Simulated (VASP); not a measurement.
Level of theory: optB86b-vdW, VASP's PBE PAW potentials (set 64) (plane waves; VASP 6.6.1).

The input files of a VASP run:

### INCAR
```
SYSTEM = PtSe2
PREC = Accurate; ENCUT = 520; LREAL = .FALSE.
LASPH = .TRUE.
EDIFF = 1E-6; NELM = 100; ALGO = Normal
LMAXMIX = 6
ISMEAR = 1; SIGMA = 0.1
GGA = MK; LUSE_VDW = .TRUE.; AGGAC = 0.0
PARAM1 = 0.1234; PARAM2 = 1.0
IBRION = 2; NSW = 60; ISIF = 3
EDIFFG = -0.02
LWAVE = .FALSE.; LCHARG = .FALSE.
```

File POSCAR:
```
PtSe2
1
    1.8909635050    -3.2752451201     0.0000000000
    1.8909635050     3.2752451201    -0.0000000000
    0.0000000000    -0.0000000000     4.9726590008
Pt Se
1 2
Direct
  0.0000000000   0.0000000000   0.0000000000
  0.3333330000   0.6666670000   0.2603164899
  0.6666670000   0.3333330000   0.7396835101
```

File KPOINTS:
```
Automatic mesh
0
Gamma
8 8 6
0 0 0
```

POTCAR, in this order: Pt Se (PBE.64 set). Program: vasp_std.

Output

### OSZICAR
```
       N       E                     dE             d eps       ncg     rms          rms(c)
DAV:   1     0.119680421933E+03    0.11968E+03   -0.10234E+04  1516   0.129E+03
DAV:   2    -0.467327126603E+01   -0.12435E+03   -0.12173E+03  1892   0.237E+02
DAV:   3    -0.960552084490E+01   -0.49322E+01   -0.48764E+01  1878   0.501E+01
DAV:   4    -0.964284018119E+01   -0.37319E-01   -0.37313E-01  1703   0.473E+00
DAV:   5    -0.964327686882E+01   -0.43669E-03   -0.43667E-03  1934   0.485E-01    0.119E+01
DAV:   6    -0.912368016301E+01    0.51960E+00   -0.52708E+00  1535   0.224E+01    0.754E+00
DAV:   7    -0.889870656032E+01    0.22497E+00   -0.10170E+00  1528   0.107E+01    0.361E+00
DAV:   8    -0.888500593361E+01    0.13701E-01   -0.76185E-02  1556   0.194E+00    0.894E-01
DAV:   9    -0.888081342105E+01    0.41925E-02   -0.12199E-02  1689   0.118E+00    0.192E-01
DAV:  10    -0.888095191618E+01   -0.13850E-03   -0.18552E-03  1605   0.287E-01    0.371E-02
DAV:  11    -0.888095550865E+01   -0.35925E-05   -0.40842E-05  1864   0.471E-02    0.301E-02
DAV:  12    -0.888095623395E+01   -0.72530E-06   -0.77815E-06  1577   0.212E-02
   1 F= -.88809562E+01 E0= -.88810001E+01  d E =-.888096E+01
```

### OUTCAR
```
------------------------ aborting loop because EDIFF is reached ----------------------------------------
  FORCE on cell =-STRESS in cart. coord.  units (eV):
  Direction    XX          YY          ZZ          XY          YZ          ZX
  --------------------------------------------------------------------------------------
  Total        0.0136708      0.0136708     -0.0335033      0.0000000      0.0000000      0.0000000
  in kB        0.3555983      0.3555984     -0.8714705      0.0000000      0.0000000      0.0000000
  external PRESSURE =      -0.0534246 kB  Pullay stress =       0.0000000 kB
  volume of cell :       61.60
      direct lattice vectors                 reciprocal lattice vectors
     1.890963505 -3.275245120  0.000000000     0.264415468 -0.152660330  0.000000000
     1.890963505  3.275245120  0.000000000     0.264415468  0.152660330  0.000000000
     0.000000000  0.000000000  4.972659001     0.000000000  0.000000000  0.201099653
 POSITION                                       TOTAL-FORCE (eV/Angst)
 -----------------------------------------------------------------------------------
      0.00000      0.00000      0.00000         0.000000     -0.000000      0.000000
      1.89096      1.09175      1.29447         0.000000     -0.000000      0.005912
      1.89096     -1.09175      3.67819        -0.000000      0.000000     -0.005912
 -----------------------------------------------------------------------------------
    total drift:                                0.000000     -0.000000      0.000000
  FREE ENERGIE OF THE ION-ELECTRON SYSTEM (eV)
  ---------------------------------------------------
  free  energy   TOTEN  =        -8.8809562340 eV

  energy  without entropy=       -8.8810879114  energy(sigma->0) =       -8.88100013

 reached required accuracy - stopping structural energy minimisation
```
(Selected blocks of OUTCAR.)

**OUTCAR**
```
 val. band max:        6.1807994144   @ k =   0.3750   0.2500   0.0000

 cond. band min:       6.2110883273   @ k =   0.1250   0.1250   0.5000


 Fermi energy:         6.2099478651

 k-point     1 :       0.0000    0.0000    0.0000
  band No.  band energies     occupation
      1      -9.2360      2.00000
      2      -6.4603      2.00000
      3      -0.7302      2.00000
      4       0.1250      2.00000
      5       0.1250      2.00000
      6       2.4663      2.00000
      7       2.4663      2.00000
      8       3.7251      2.00000
      9       5.2070      2.00000
     10       5.2071      2.00000
     11       6.8071     -0.00000
     12       7.3571     -0.00000
     13       7.3571     -0.00000
     14       9.7311      0.00000
     15      10.0946      0.00000

 k-point     2 :       0.1250    0.0000    0.0000
  band No.  band energies     occupation
      1      -9.0746      2.00000
      2      -6.5369      2.00000
      3      -0.5266      2.00000
      4       0.2285      2.00000
      5       0.2606      2.00000
      6       2.2207      2.00000
      7       2.3567      2.00000
      8       3.3852      2.00000
      9       4.6519      2.00000
     10       4.9895      2.00000
     11       5.9985      2.01086
     12       7.5017     -0.00000
     13       7.6216     -0.00000
     14      10.6690      0.00000
     15      11.0022      0.00000

 k-point     3 :       0.2500    0.0000    0.0000
  band No.  band energies     occupation
      1      -8.6283      2.00000
      2      -6.7371      2.00000
      3      -0.0044      2.00000
      4       0.4834      2.00000
      5       0.6221      2.00000
      6       1.2531      2.00000
      7       2.1918      2.00000
      8       2.8782      2.00000
      9       4.1290      2.00000
     10       4.3800      2.00000
     11       4.8629      2.00000
     12       7.5937     -0.00000
     13       7.9068     -0.00000
     14      11.0705      0.00000
     15      12.2588      0.00000
...
```

Unless said otherwise, spin-orbit coupling is left out, though it shifts the bands of the heavy elements here.

The compound is PtSe2 in the 1T layered structure. It was relaxed first. The start is the result of an earlier pass.
